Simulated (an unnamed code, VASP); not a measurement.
## MnTeSe (2H MnSeTe monolayer): VASP beside the unnamed code

Wanted: the spread between two codes on one cell, functional and k mesh. Of the first pair: The structure shown is the end of the unnamed-code relaxation below.

Program: the unnamed code. Level of theory: plane waves, with VASP 6.6.1 beside it; PBE. Results are calculated unless marked as measured.

**1. The starting structure**

The cell holds 3 atoms: 1 Mn, 1 Se and 1 Te. Its edges and angles: a = 3.564 Å, b = 3.564 Å, c = 16.470 Å, α = 90.0°, β = 90.0°, γ = 120.0°. As first built, before any earlier steps moved the atoms or strained the cell (in the runner's words): own sheet built from covalent radii; start for a relaxation. Vacuum lies along c.

**2. The unnamed code: relaxation, PBE**

The unnamed code runs on its PAW soft_1 files.

This run makes the geometry at which the two programs are then compared.

The input, input.yaml:

```yaml
crystal:
  lattice:
    - [3.41432, 0.0, 0.0]
    - [-1.70716, 2.956888, 0.0]
    - [0.0, 0.0, 16.47]
  atoms:
    - { symbol: Mn, position: [0.0, 0.0, 0.50541175], spin: 4.0 }
    - { symbol: Se, position: [0.33333333, 0.66666667, 0.60249352] }
    - { symbol: Te, position: [0.33333333, 0.66666667, 0.39209473] }
magnetization:
  spin_polarized: true
kpoints:
  mp_grid: { grid: [6, 6, 1] }
scf:
  occupations: { method: fermi_dirac, width: 0.05 }
  max_iter: 100
  lower_state_search: "off"
hamiltonian:
  xc: pbe
  pseudopotentials: { kind: paw, paw: { folder: soft_1 } }
relax:
  adjacent_minimum: "off"
  f_tol: 0.05
  max_steps: 40
  cell: { fix: [c, alpha, beta] }
```

Command:

```
> dft run input.yaml --threads 4 --pin off --max-ram 10240MiB --backend cpu --events-out ev --progress --plain --runs-dir out
```

Numbers of over 12 decimals in the logs are rounded to 6 here.

What it wrote:

```text
Engine: dft, x86_64-unknown-linux-gnu
Pseudopotentials: kind: paw
Pseudopotential: Mn, paw, valence charge 15, recommended cutoff 420 eV (normal), soft_1/Mn.paw
Pseudopotential: Se, paw, valence charge 16, recommended cutoff 420 eV (normal), soft_1/Se.paw
Pseudopotential: Te, paw, valence charge 16, recommended cutoff 420 eV (normal), soft_1/Te.paw
Functional definition: PBE
  parameter kappa = 0.804
  parameter beta = 0.066725
  exchange = pbe_x(kappa = kappa, mu = beta*pi^2/3)
  correlation = pbe_c(beta = beta)
Crystal: 3 atoms, lattice volume = 166.277 Å³
Basis set: ecut = 420 eV, 3235 PW (Γ), exchange–correlation on 48×48×240 points (8 copies of the dense FFT grid, shifted against one another)
Bands: 31, of which v1, the nominal top of the filled ones, is band 24 counted from 1 (23 counted from 0)
Symmetry: 6 space group operations
Space group: P3m1 (ITA 156), of the structure as read, at distance tolerance 5.5e-5 Å
Magnetic group: BNS 156.49 (UNI 1279), of the structure as read, at distance tolerance 5.5e-5 Å
k-points: 7 of 36 (time reversal used)
Non-local potential: Mn, projectors of the file, l = 0: 3, l = 1: 2, l = 2: 3, l = 3: 1
Non-local potential: Se, projectors of the file, l = 0: 2, l = 1: 2, l = 2: 3, l = 3: 1
Non-local potential: Te, projectors of the file, l = 0: 2, l = 1: 2, l = 2: 2, l = 3: 1
PAW form: soft (Blöchl's): semilocal exchange-correlation on the pseudo side does not see the compensation charge
PAW one-centre angular grid: Mn, 590 points (default); XC on 64 Gauss nodes
PAW one-centre angular grid: Se, 590 points (default); XC on 64 Gauss nodes
PAW one-centre angular grid: Te, 590 points (default); XC on 64 Gauss nodes
Initial density: superposition of atomic densities (neutral atoms: chi_scale 0, normalization atom)
Starting moments: Σ|m| = 4 μB on 1 of 3 sites
Initial wavefunctions: pseudopotential atomic-orbital guess
Functional: x = pbe(κ = 0.804, μ = 0.219515), c = pbe(β = 0.066725)
SCF iter   1: F=—  HF=-16349.030785 eV  |F-HF|=—  |Δ(HF+E_count)|=         —  Δρ=4.97e-2 (↑1.28e-2 ↓4.97e-2)  dr2=1.16e1  dr2_m=8.38e-1  M=2.385 μB ∫|m|=3.419 μB  β_m=0.30  ethr=3.10e-3  ⟨swp⟩=11.5  Hψ=2343  notcnv=0
preconditioner: auto → LDOS  [metal: Δε(μ)=0.097 eV  Ē_g=8.774 eV  σ=0.050 eV  W_gap=0.45  n_scr=28 (ndim 8)  ℏωp=12.6 eV  f_vac=0.571  D(μ)=3.12/eV (n_scr^D=8)]
spin=Collinear: LDOS preconditioning applied to the charge; magnetization (m = ρ↑ − ρ↓) channel mixes plain (no charge-response kernel on spin).
SCF iter   2: F=—  HF=-16348.652778 eV  |F-HF|=—  |Δ(HF+E_count)|=   3.78e-1  Δρ=3.64e-2 (↑9.05e-3 ↓3.64e-2)  dr2=5.13e0  dr2_m=5.03e-1  M=2.516 μB ∫|m|=3.597 μB  β_m=0.30  ethr=3.10e-3  ⟨swp⟩=2.4  Hψ=628  notcnv=0  defer=22
Mixer restart at iter 2: flushing history
preconditioner: auto → Resta (q_TF=auto, 2.210 Å⁻¹)  ε∞=3.1  [insulator: Δε(μ)=0.146 eV  Ē_g=8.687 eV  σ=0.050 eV  W_gap=0.55  n_scr=28 (ndim 8)  ℏωp=12.6 eV  f_vac=0.571  D(μ)=2.19/eV (n_scr^D=8)  ε∞_Penn≈3.1  vacuum switching on, ρ_ref=5.5e-3 e/Å³]
spin=Collinear: Resta preconditioning applied to the charge; magnetization (m = ρ↑ − ρ↓) channel mixes plain (no charge-response kernel on spin).
spin-set hold released at iteration 2 (the charge has settled, or the pull on large starting moments outlasts its swing): the magnetisation degrees of freedom join the quasi-Newton model from the next iteration; the mixer history was flushed
SCF iter   3: F=—  HF=-16348.850995 eV  |F-HF|=—  |Δ(HF+E_count)|=   1.98e-1  Δρ=3.35e-2 (↑3.35e-2 ↓1.48e-2)  dr2=5.09e0  dr2_m=1.89e-1  M=2.986 μB ∫|m|=3.787 μB  β_m=0.24  ethr=3.10e-3  ⟨swp⟩=3.6  Hψ=915  notcnv=0  defer=25
SCF iter   4: F=—  HF=-16348.401823 eV  |F-HF|=—  |Δ(HF+E_count)|=   4.49e-1  Δρ=1.21e-2 (↑8.86e-3 ↓1.21e-2)  dr2=1.81e-1  dr2_m=1.51e-1  M=2.720 μB ∫|m|=3.716 μB  β_m=0.16  ethr=3.10e-3  ⟨swp⟩=3.0  Hψ=691  notcnv=0  defer=23
SCF iter   5: F=—  HF=-16348.422674 eV  |F-HF|=—  |Δ(HF+E_count)|=   2.09e-2  Δρ=7.77e-3 (↑7.77e-3 ↓7.72e-3)  dr2=6.12e-2  dr2_m=8.28e-2  M=2.748 μB ∫|m|=3.698 μB  β_m=0.28  ethr=3.86e-4  ⟨swp⟩=2.3  Hψ=539  notcnv=0  defer=24
SCF iter   6: F=—  HF=-16348.455794 eV  |F-HF|=—  |Δ(HF+E_count)|=   3.31e-2  Δρ=5.51e-3 (↑2.16e-3 ↓5.51e-3)  dr2=2.87e-2  dr2_m=2.08e-2  M=2.657 μB ∫|m|=3.600 μB  β_m=0.29  ethr=1.30e-4  ⟨swp⟩=2.6  Hψ=681  notcnv=0  defer=24
SCF iter   7: F=—  HF=-16348.459433 eV  |F-HF|=—  |Δ(HF+E_count)|=   3.64e-3  Δρ=2.20e-3 (↑1.95e-3 ↓2.20e-3)  dr2=3.11e-3  dr2_m=6.17e-3  M=2.663 μB ∫|m|=3.563 μB  β_m=0.65  ethr=6.10e-5  ⟨swp⟩=2.1  Hψ=513  notcnv=0  defer=25
SCF iter   8: F=—  HF=-16348.462284 eV  |F-HF|=—  |Δ(HF+E_count)|=   2.85e-3  Δρ=2.79e-3 (↑6.82e-4 ↓2.79e-3)  dr2=1.15e-2  dr2_m=4.39e-3  M=2.619 μB ∫|m|=3.500 μB  β_m=0.75  ethr=6.62e-6  ⟨swp⟩=2.3  Hψ=672  notcnv=0  defer=25
[...]
SCF iter   6: F=—  HF=-16348.641381 eV  |F-HF|=—  |Δ(HF+E_count)|=   1.97e-7  Δρ=2.43e-5 (↑2.43e-5 ↓1.03e-5)  dr2=1.63e-6  dr2_m=2.02e-7  M=2.709 μB ∫|m|=3.487 μB  β_m=0.73  ethr=1.67e-8  ⟨swp⟩=2.2  Hψ=744  notcnv=0
SCF iter   7: F=-16348.641381 eV  HF=-16348.641380 eV  |F-HF|=9.22e-8  |Δ(HF+E_count)|=   1.58e-7  Δρ=3.47e-6 (↑2.56e-6 ↓3.47e-6)  dr2=2.92e-8  dr2_m=5.86e-9  M=2.709 μB ∫|m|=3.488 μB  ethr=6.38e-10  ⟨swp⟩=3.6  Hψ=1821  notcnv=0
SCF 4 converged in 7 iterations: F = -16348.641381 eV  dr2 = 2.92e-8
relax step   4: F+E_penalty+E_count = -16348.64138051 eV  Δ(F+E_penalty+E_count) = -3.666e-3 eV  max|allowed force component| = 1.583e-2 eV/Å  Δτ_max = 0.0061 Å  P = +0.061 GPa  Ω = 179.940 Å³  energy of the carried Pulay correction = -2.371e-3 eV  fix = [c, alpha, beta]  reactions: c -0.043 GPa  (7 SCF iters, dr2 threshold 3.00e-7 eV, accepted)
[...]
relax step   5: F+E_penalty+E_count = -16348.64164541 eV  Δ(F+E_penalty+E_count) = -2.649e-4 eV  max|allowed force component| = 1.508e-2 eV/Å  Δτ_max = 0.0046 Å  P = -0.006 GPa  Ω = 181.131 Å³  energy of the carried Pulay correction = -2.569e-3 eV  fix = [c, alpha, beta]  reactions: c -0.014 GPa  (7 SCF iters, dr2 threshold 3.20e-8 eV, accepted)
[...]
relax step   6: F+E_penalty+E_count = -16348.64505607 eV  Δ(F+E_penalty+E_count) = -3.411e-3 eV  max|allowed force component| = 1.459e-2 eV/Å  Δτ_max = 0.0000 Å  P = +0.004 GPa  Ω = 181.131 Å³  fix = [c, alpha, beta]  reactions: c -0.013 GPa  stress off target by 1.27e-2 GPa on what of the cell is left free  SCF on the basis re-selected at this cell (its energy is not comparable with the rows above)  (11 SCF iters)
basis re-selected at this cell: Δ(F+E_penalty+E_count) = -3.411e-3 eV, ΔP = +0.010 GPa vs the last step (what re-selecting the basis moved, of the pressure what is left beyond the Pulay correction that the steps carried, after the strain that the cell walked since its last selection, with what the two solves' SCF thresholds leave and, on support functions, any second-order correction that the steps lacked; it is no m [...]
SCF converged after 11 iterations
Magnetization: 2.7226 μB (24.8613 up, 22.1387 down)
Absolute magnetization: 3.5181 μB (∫|ρ↑−ρ↓|, with the PAW one-centre terms)
Spin contamination: 0.2416 ħ² per cell (⟨S²⟩ above its minimum at these occupations)
Per-site moments (μB) at R_I (Å): [(2.885566, 1.026669), (-0.115416, 1.026669), (-0.139267, 1.113169)]
Free energy (F): -16348.645056 eV
Harris-Foulkes:  -16348.645056 eV  (|F-HF|=6.00e-11)
Internal energy: -16348.629364 eV  (E = F + TS)
E sigma→0 (E₀):  -16348.637210 eV
Entropy (-TS):   -0.015692 eV (-5.231 meV/atom)
Fermi energy:    1.154985 eV
--- Per-component energies (eV) ---
  E_band       = -1337.659549
  E_kinetic    = 599.455477
  E_local      = -31463.231480  (includes V_loc(G=0)·N_el)
  E_nonlocal   = 172.599231
  E_hartree    = 15310.184771
  E_xc         = -315.623286
  E_vxc        = -330.328358  (∫ρ·V_xc dr)
  E_paw        = -8130.314425  (= ΣΔE_a)
  E_vpaw       = -936.523821  (= ΣTr[D̂ρ^β])
  E_aug_tail   = -0.000203  (compensation charges beyond the density's cutoff)
  E_ewald      = 7478.300550
  E_smearing   = -0.015692  (= −TS)
  E_closure    = -0.000000  (closes the sum)
  Σ components = -16348.645056   (vs F -16348.645056, Δ=0.00e0)
--- Forces (eV/Å), atoms counted from 1 ---
  atom   1  Mn     0.00000000     0.00000000    -0.01458563
  atom   2  Se     0.00000000    -0.00000000     0.00381248
  atom   3  Te     0.00000000     0.00000000     0.01077373
  max |Σ_I F_I| component: 5.84e-7 eV/Å
--- Stress (GPa, compression-positive) ---
        0.012722      -0.000000       0.000000
        0.000000       0.012722      -0.000000
        0.000000      -0.000000      -0.012865
  P = ⅓ Tr σ = 0.0042 GPa (0.042 kbar)
--- Relaxed structure (5 steps of the walk, 5 accepted, 1 SCFs on fresh bases) ---
  F+E_penalty+E_count = -16348.64505607 eV   max|allowed force component| = 1.459e-2 eV/Å   (the final SCF, on the basis selected at the relaxed cell)
  cell:  # Å, volume = 181.1309 Å³
    - [3.563561, 0, 0]
    - [-1.781780, 3.086134, 0]
    - [0, 0, 16.47]
  atoms:
    - { symbol: Mn, position: [3.7987249930053717e-17, 3.289549685743081e-17, 0.506996] }
    - { symbol: Se, position: [0.333333, 0.666667, 0.592034] }
    - { symbol: Te, position: [0.333333, 0.666667, 0.400970] }
```

Elapsed: 6.7 s, on 4 threads of Intel Xeon 6975P-C (Granite Rapids), shared host; peak memory 0.57 GiB.

(Continued in part 2 of 2.)

[Lines on the potential files, build, host, timing and source positions are cut from VASP's logs without a mark.]

[Logs are printed without paths, hosts, clocks, repeated set-up lines and the standing remarks that a program may print on its own settings, such as how far it seeks lower states.]

[Hosts, paths, dates, database ids (printed as entryN), source tags and the programs' standing remarks are cut or masked in the printed files.]

[VASP runs that did not converge can be left out without a line of their own.]
